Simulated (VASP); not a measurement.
# KScSe2 (chalcopyrite type (invented)) (I-42d) in VASP: single point with PBEsol

Aim: the single point of KScSe2 (chalcopyrite type (invented)) with PBEsol.

Everything below comes from runs of VASP 6.6.1. Logs are shortened: lines on timing, memory, paths and dates and some standing lists are left out, and cuts for length are marked.

### 1 The cell of the first run

Symmetry: I-42d, No. 122, tetragonal system. The conventional cell has a = 7.380 Å, b = 7.380 Å, c = 9.400 Å, α = 90.00°, β = 90.00°, γ = 90.00°. K (site symmetry -4) has 8 Se at 3.24 to 4.19 Å and 4 K at 4.37 Å and 4 Sc at 4.37 Å within 4.4 Å. Within 3.4 Å of Sc (site symmetry -4) lie 4 Se at 2.54 Å. Within 3.4 Å of Se (site symmetry 2) lie 2 Sc at 2.54 Å and 2 K at 3.24 Å.

### 2 Single point, PBEsol (strain zz of -0.005, then relaxed in part)

File INCAR:

```
PREC = Accurate
ENCUT = 520
EDIFF = 1E-7
ISMEAR = 0
SIGMA = 0.01
LREAL = F
LASPH = T
NELM = 60
ALGO = Normal
ISIF = 2
LWAVE = F
LCHARG = F
GGA = PS
NBANDS = 42
```

File KPOINTS:

```
regular mesh
0
Gamma
  4 4 4
```

File POSCAR:

```
KScSe2
1.0
   -3.6900335383      3.6900335383      4.6999729752
    3.6900335383     -3.6900335383      4.6999729752
    3.6900335383      3.6900335383     -4.6999729752
K Sc Se
2 2 4
Direct
    0.0000000000      0.0000000000      0.0000000000
    0.7500000000      0.2500000000      0.5000000000
    0.5000000000      0.5000000000      0.0000000000
    0.2500000000      0.7500000000      0.5000000000
    0.3750000000      0.8010866839     -0.0739133161
    0.8750000000      0.4489133161      0.0739133161
    0.1989133161      0.1250000000      0.5739133161
    0.5510866839      0.6250000000      0.4260866839
```

Potentials or basis: VASP PAW PBE potentials, release 64 (K_sv, Sc_sv, Se).

Started as:

```console
$ cat potpaw_PBE.64/K_sv/POTCAR potpaw_PBE.64/Sc_sv/POTCAR potpaw_PBE.64/Se/POTCAR > POTCAR
$ mpirun -np 1 vasp_std > vasp.out
```

OUTCAR:

```text
PREC = Accurate
   ENCUT = 520
   EDIFF = 1E-7
   ISMEAR = 0
   LREAL = F
   LASPH = T
   NELM = 60
   ISIF = 2
   GGA = PS

 ion  position               nearest neighbor table
   1  0.000  0.000  0.000-   7 3.24   5 3.24   6 3.24   8 3.24
   2  0.750  0.250  0.500-   6 3.24   7 3.24   8 3.24   5 3.24
   3  0.500  0.500  0.000-   5 2.54   6 2.54   8 2.54   7 2.54
   4  0.250  0.750  0.500-   5 2.54   7 2.54   8 2.54   6 2.54
   5  0.375  0.801  0.926-   3 2.54   4 2.54   2 3.24   1 3.24
   6  0.875  0.449  0.074-   3 2.54   4 2.54   1 3.24   2 3.24
   7  0.199  0.125  0.574-   4 2.54   3 2.54   2 3.24   1 3.24
   8  0.551  0.625  0.426-   3 2.54   4 2.54   1 3.24   2 3.24

  LATTYP: Found a body centered tetragonal cell.
 ALAT       =     7.3800670766
 C/A-ratio  =     1.2736938368

  Lattice vectors:

 A1 = (  -3.6900335383,   3.6900335383,   4.6999729752)
 A2 = (   3.6900335383,  -3.6900335383,   4.6999729752)
 A3 = (   3.6900335383,   3.6900335383,  -4.6999729752)

Analysis of symmetry for initial positions (statically):
=====================================================================
 Subroutine PRICEL returns:
 Original cell was already a primitive cell.

 Routine SETGRP: Setting up the symmetry group for a
 body centered tetragonal supercell.

 Subroutine GETGRP returns: Found  8 space group operations
 (whereof  4 operations were pure point group operations)
 out of a pool of 16 trial point group operations.

The static configuration has the point symmetry S_4 .
 The point group associated with its full space group is D_2d.

Analysis of symmetry for dynamics (positions and initial velocities):
=====================================================================
 Subroutine PRICEL returns:
 Original cell was already a primitive cell.

 Routine SETGRP: Setting up the symmetry group for a
 body centered tetragonal supercell.

 Subroutine GETGRP returns: Found  8 space group operations
 (whereof  4 operations were pure point group operations)
 out of a pool of 16 trial point group operations.

The dynamic configuration has the point symmetry S_4 .
 The point group associated with its full space group is D_2d.

 Subroutine INISYM returns: Found  8 space group operations
 (whereof  4 operations are pure point group operations),
 and found     1 'primitive' translations

----------------------------------------------------------------------------------------

                                     Primitive cell

  volume of cell :     255.9859

  direct lattice vectors                    reciprocal lattice vectors
    -3.690033538  3.690033538  4.699972975     0.000000000  0.135500123  0.106383590
     3.690033538 -3.690033538  4.699972975     0.135500123  0.000000000  0.106383590
     3.690033538  3.690033538 -4.699972975     0.135500123  0.135500123  0.000000000

  length of vectors
     7.022993735  7.022993735  7.022993735     0.172272319  0.172272319  0.191626112

  position of ions in fractional coordinates (direct lattice)
     0.000000000  0.000000000  0.000000000
     0.750000000  0.250000000  0.500000000
     0.500000000  0.500000000  0.000000000
     0.250000000  0.750000000  0.500000000
     0.375000000  0.801086684  0.926086684
     0.875000000  0.448913316  0.073913316
     0.198913316  0.125000000  0.573913316
     0.551086684  0.625000000  0.426086684

  ion indices of the primitive-cell ions
   primitive index   ion index
                 1           1
                 2           2
                 3           3
                 4           4
                 5           5
                 6           6
                 7           7
                 8           8

----------------------------------------------------------------------------------------

 KPOINTS: regular mesh

Automatic generation of k-mesh.
 Grid dimensions read from file:
 generate k-points for:    4    4    4

 Generating k-lattice:

  Cartesian coordinates                     Fractional coordinates (reciprocal lattice)
     0.000000000  0.033875031  0.026595898     0.250000000  0.000000000  0.000000000
     0.033875031  0.000000000  0.026595898     0.000000000  0.250000000  0.000000000
     0.033875031  0.033875031  0.000000000     0.000000000  0.000000000  0.250000000

  Length of vectors
     0.043068080  0.043068080  0.047906528

  Shift w.r.t. Gamma in fractional coordinates (k-lattice)
     0.000000000  0.000000000  0.000000000

 Subroutine IBZKPT returns following result:
 ===========================================

 Found     13 irreducible k-points:

 Following reciprocal coordinates:
            Coordinates               Weight
  0.000000  0.000000  0.000000      1.000000
  0.250000 -0.000000  0.000000      8.000000
  0.500000 -0.000000  0.000000      4.000000
  0.250000  0.250000  0.000000      8.000000
  0.500000  0.250000  0.000000     16.000000
 -0.250000  0.250000  0.000000      4.000000
  0.500000  0.500000  0.000000      2.000000
  0.250000  0.250000  0.250000      2.000000
 -0.250000  0.250000  0.250000      4.000000
  0.500000  0.500000  0.250000      4.000000
 -0.250000  0.500000  0.250000      8.000000
 -0.250000 -0.250000  0.250000      2.000000
  0.500000  0.500000  0.500000      1.000000
   k-points           NKPTS =     13   k-points in BZ     NKDIM =     13   number of bands    NBANDS=     42
   number of dos      NEDOS =    301   number of ions     NIONS =      8
   total plane-waves  NPLWV = 157464
   dimension x,y,z NGX =    54 NGY =   54 NGZ =   54
   dimension x,y,z NGXF=   108 NGYF=  108 NGZF=  108
   ions per type =               2   2   4
   NGX,Y,Z   is equivalent  to a cutoff of  12.78, 12.78, 12.78 a.u.
   NGXF,Y,Z  is equivalent  to a cutoff of  25.57, 25.57, 25.57 a.u.
 SYSTEM =  unknown system
   PREC   = accura    normal or accurate (medium, high low for compatibility)
   ISTART =      0    job   : 0-new  1-cont  2-samecut
   ICHARG =      2    charge: 1-file 2-atom 10-const
   ISPIN  =      1    spin polarized calculation?
   LNONCOLLINEAR =      F non collinear calculations
   LSORBIT =      F    spin-orbit coupling
   LASPH  =      T    aspherical Exc in radial PAW
   ENCUT  =  520.0 eV  38.22 Ry    6.18 a.u.  13.06 13.06 13.06*2*pi/ulx,y,z
   NELM   =     60;   NELMIN=  2; NELMDL= -5     # of ELM steps
   EDIFF  = 0.1E-06   stopping-criterion for ELM
   LREAL  =      F    real-space projection
   EDIFFG = 0.1E-05   stopping-criterion for IOM
   NSW    =      0    number of steps for IOM
   IBRION =     -1    ionic relax: 0-MD 1-quasi-New 2-CG
   NFREE  =      0    steps in history (QN), initial steepest desc. (CG)
   ISIF   =      2    stress and relaxation
   ISYM   =      2    0-nonsym 1-usesym 2-fastsym
   POTIM  = 0.5000    time-step for ionic-motion
   TEBEG  =    0.0;   TEEND  =   0.0 temperature during run
   PSTRESS=    0.0 pullay stress
   NELECT =      64.0000    total number of electrons
   NUPDOWN=      -1.0000    fix difference up-down
   EMIN   =  10.00;   EMAX   =-10.00  energy-range for DOS
   EFERMI =   0.00;   METHOD = LEGACY
   ISMEAR =     0;   SIGMA  =   0.01  broadening in eV -4-tet -1-fermi 0-gaus
   EFERMI_NEDOS =   21; number of points for ismear=-14 and -15
   IALGO  =     38    algorithm
   IMIX   =      4    mixing-type and parameters
     AMIX     =   0.40;   BMIX     =  1.00
     AMIX_MAG =   1.60;   BMIX_MAG =  1.00
  volume/ion in A,a.u.               =      32.00       215.93
  Fermi-wavevector in a.u.,A,eV,Ry     =   1.031326  1.948924 14.471623  1.063634
  Thomas-Fermi vector in A             =   2.165469
   LORBIT       =      0    0 simple, 1 ext, 2 COOP (PROOUT), +10 PAW based schemes
   GGA     = PS    functional components
   LHFCALC =     F    Hartree Fock is set to
   AEXX    =    0.0000 exact exchange contribution
   IVDW    =     0    specifies the selected vdW correction
   LEPSILON=     F    determine dielectric tensor
   LRPA    =     F    only Hartree local field effects (RPA)
 non-spin polarized calculation
 Gauss-broadening in eV      SIGMA  =   0.01
  energy-cutoff  :      520.00
  volume of cell :      255.99
 maximum number of plane-waves:      6942
 NGX is ok and might be reduce to    54
   NGX = 27   NGY = 27   NGZ = 27

 number of electron      64.0000007 magnetization

 Free energy of the ion-electron system (eV)
  ---------------------------------------------------
  ext. energy  EPLUGINS =         0.00000000
  ---------------------------------------------------
  free energy    TOTEN  =       -42.25269150 eV

  energy without entropy =      -42.25269150  energy(sigma->0) =      -42.25269150

 E-fermi :   0.2236     XC(G=0):  -8.1526

 val. band max:        0.0996723920   @ k =   0.5000   0.5000   0.5000
 cond. band min:       2.6413011897   @ k =   0.0000   0.0000   0.0000
 fundamental gap:      2.5416287978
 Fermi energy:         0.2235846868

 k-point     1 :       0.0000    0.0000    0.0000
  band No.  band energies     occupation
      1     -48.2811      2.00000
      2     -48.2799      2.00000
      3     -28.6785      2.00000
      4     -28.6707      2.00000
      5     -27.0760      2.00000
      6     -27.0649      2.00000
[... 34 lines left out ...]
     41       4.4022      0.00000
     42       4.4023      0.00000

 k-point     2 :       0.2500   -0.0000    0.0000
  band No.  band energies     occupation
      1     -48.2810      2.00000
      2     -48.2800      2.00000
      3     -28.6777      2.00000
      4     -28.6715      2.00000
      5     -27.0750      2.00000
      6     -27.0663      2.00000
[... 34 lines left out ...]
     41       4.3273      0.00000
     42       4.5439      0.00000

 k-point     3 :       0.5000   -0.0000    0.0000
  band No.  band energies     occupation
      1     -48.2808      2.00000
      2     -48.2802      2.00000
      3     -28.6765      2.00000
      4     -28.6726      2.00000
      5     -27.0736      2.00000
      6     -27.0682      2.00000
[... 402 lines left out ...]
      4     -28.6718      2.00000
      5     -27.0744      2.00000
      6     -27.0666      2.00000
[... 34 lines left out ...]
     41       4.3422      0.00000
     42       4.3883      0.00000

 k-point    13 :       0.5000    0.5000    0.5000
  band No.  band energies     occupation
      1     -48.2805      2.00000
      2     -48.2805      2.00000
      3     -28.6746      2.00000
      4     -28.6746      2.00000
      5     -27.0705      2.00000
      6     -27.0705      2.00000
[... 34 lines left out ...]
     41       4.7393      0.00000
     42       4.7393      0.00000

------------------------ aborting loop because EDIFF is reached ----------------------------------------

  FORCE on cell =-STRESS in cart. coord.  units (eV):
  Direction    XX          YY          ZZ          XY          YZ          ZX
  --------------------------------------------------------------------------------------
  -------------------------------------------------------------------------------------
  Total        0.3668992      0.3668992      0.2273809      0.0000000      0.0000000      0.0000000
  in kB        2.2963671      2.2963671      1.4231429      0.0000000      0.0000000      0.0000000
  external PRESSURE =       2.0052924 kB  Pullay stress =       0.0000000 kB

 VOLUME and BASIS-vectors are now :
 -----------------------------------------------------------------------------
  energy-cutoff  :      520.00
  volume of cell :      255.99
      direct lattice vectors                 reciprocal lattice vectors
    -3.690033538  3.690033538  4.699972975     0.000000000  0.135500123  0.106383590
     3.690033538 -3.690033538  4.699972975     0.135500123  0.000000000  0.106383590
     3.690033538  3.690033538 -4.699972975     0.135500123  0.135500123  0.000000000

 POSITION                                       TOTAL-FORCE (eV/Angst)
 -----------------------------------------------------------------------------------
      0.00000      0.00000      0.00000         0.000000      0.000000      0.000000
      0.00000      3.69003      2.34999         0.000000      0.000000      0.000000
      0.00000      0.00000      4.69997         0.000000     -0.000000     -0.000000
      3.69003      0.00000      2.34999         0.000000      0.000000     -0.000000
      4.98957      1.84502      1.17499         0.018747      0.000000      0.000000
     -1.29953      1.84502      5.87497        -0.018747      0.000000      0.000000
      1.84502      2.39050     -1.17499         0.000000     -0.018747      0.000000
      1.84502      1.29953      3.52498         0.000000      0.018747      0.000000
 -----------------------------------------------------------------------------------
    total drift:                                0.000002      0.000002      0.000002

  FREE ENERGIE OF THE ION-ELECTRON SYSTEM (eV)
  ---------------------------------------------------
  free  energy   TOTEN  =       -42.2526914965 eV

  energy  without entropy=      -42.2526914965  energy(sigma->0) =      -42.25269150
```

It took 3.4 min on 1 thread of Intel Xeon Platinum 8559C (Emerald Rapids), shared host; peak memory 0.47 GiB.

What came out:

```yaml
Free_energy: -42.2527 eV
Pressure: 0.2 GPa
Largest_force: 0.019 eV/Å
Band_gap_on_the_k_mesh: 2.54 eV (least direct gap 2.79 eV)
```

Forces on the atoms (eV/Å):
```
K    0.000  0.000  0.000
K    0.000  0.000  0.000
Sc   0.000  0.000  0.000
Sc   0.000  0.000  0.000
Se   0.019  0.000  0.000
Se  -0.019  0.000  0.000
Se   0.000 -0.019  0.000
Se   0.000  0.019  0.000
```

Caveat: the cell differs from its parent crystal (strain zz of -0.005, then relaxed in part); the PAW data sets were made with another functional, which shifts forces and pressure a little.
